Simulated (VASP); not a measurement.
VASP runs on Li$_{2}$O (antifluorite) share one base input (PBE GGA, plane waves, VASP's PBE PAW potentials (set 64)) and change the settings named in each case.

POSCAR:
```
Li2O
1
    0.0000000000     2.3233710000     2.3506730000
    2.3453890000     0.0000000000     2.3506730000
    2.3453890000     2.3233710000     0.0000000000
Li O
2 1
Direct
  0.2500000000   0.2500000000   0.2500000000
  0.7500000000   0.7500000000   0.7500000000
 -0.0073980000   0.0073980000   0.0073980000
```

**INCAR**
```
ALGO=Normal
EDIFF=1E-6
ENCUT=520
GGA=PE
ISIF=2
ISMEAR=0
LASPH=.TRUE.
LCHARG=.FALSE.
LREAL=.FALSE.
LWAVE=.FALSE.
NELM=100
PREC=Accurate
SIGMA=0.05
SYSTEM=Li2O
```

### KPOINTS
```
kpoints
0
gamma
7 7 7
```

POTCAR, in this order: Li_sv O (PBE.64 set). Program: vasp_std.

| change | E(σ→0) (eV/atom) | pressure (GPa) |
|---|---|---|
| base run | -4.7793 | -2.57 |
| ENCUT = 800, POTCAR Li_sv O_h (PBE.64 set) | -4.7818 | -4.87 |
| POTCAR Li O (PBE.64 set) | -4.7683 | -2.16 |
| POTCAR Li_sv O_s (PBE.64 set) | -4.7805 | -2.64 |
| ENCUT = 800 | -4.7821 | -2.71 |
 Energies of different potentials or functionals have different zeros. The lower pressure with O_h is mostly Pulay stress: this hard potential needs a higher cutoff than 800 eV for a converged pressure, so it doesn't show a different equilibrium volume.

Left out are runs that ran out of time, are held back, or changed the cell or the kind of run, fixed moments of cells without a moment, rows past the twelfth, gaps on odd meshes, pressures of charged cells and columns that move by less than the noise.

The compound is Li2O in the antifluorite structure. The cell was not relaxed at this level, it is distorted from the ideal structure.
